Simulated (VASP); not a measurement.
VASP runs on Te2Mo (space group P6_3/mmc) share one base input (PBE GGA, plane waves, VASP's PBE PAW potentials (set 64)) and change the settings named in each case.

INCAR:
```
# general
SYSTEM  = Te2Mo
PREC    = Accurate
ENCUT   = 300
LREAL   = .FALSE.
LASPH   = .TRUE.

# electronic loop
EDIFF   = 1E-6
NELM    = 100
ALGO    = Normal
LMAXMIX = 4

# smearing
ISMEAR  = -1
SIGMA   = 0.01

# functional
GGA     = PE

# ions
ISIF    = 2

# output
LWAVE   = .FALSE.
LCHARG  = .FALSE.
```

**KPOINTS**
```
Automatic
0
Gamma
5 5 1
0 0 0
```

File POSCAR:
```
Te2Mo
3.623770
  1.0000000000   0.0000000000   0.0000000000
 -0.5000000000   0.8660251616   0.0000000000
  0.0000000000   0.0000000000   4.1080253438
Te Mo
4 2
Direct
  0.3333330000   0.6666670000   0.6278200000
  0.6666670000   0.3333330000   0.3721800000
  0.6666670000   0.3333330000   0.1278200000
  0.3333330000   0.6666670000   0.8721800000
  0.3333330000   0.6666670000   0.2500000000
  0.6666670000   0.3333330000   0.7500000000
```

POTCAR, in this order: Te Mo_sv (PBE.64 set). Program: vasp_std.

Task: The input is changed, and against the base run the energy per atom (σ→0) rises by 0.238 eV/atom; the pressure increases by 0.66 GPa; the largest force drops by 0.159 eV/Å. What was changed between the two runs?
A. GGA_COMPAT = .FALSE., LNONCOLLINEAR = .TRUE., LSORBIT = .TRUE., MAGMOM = 0.0 0.0 0.0 0.0 0.0 0.0 0.0 0.0 0.0 0.0 0.0 0.0 0.0 0.0 0.0 0.0 0.0 0.0, program vasp_ncl
B. GGA removed, POTCAR Te Mo_sv (LDA.64 set)
C. KPOINTS 2×2×1 Γ-centred mesh

Result: C, KPOINTS 2×2×1 Γ-centred mesh

At this cut-off the stress carries a Pulay error, which pulls relaxed volumes low.

The structure comes from a computed database's Te2Mo entry; how it stands against other phases isn't given here. The cell was not relaxed at this level.
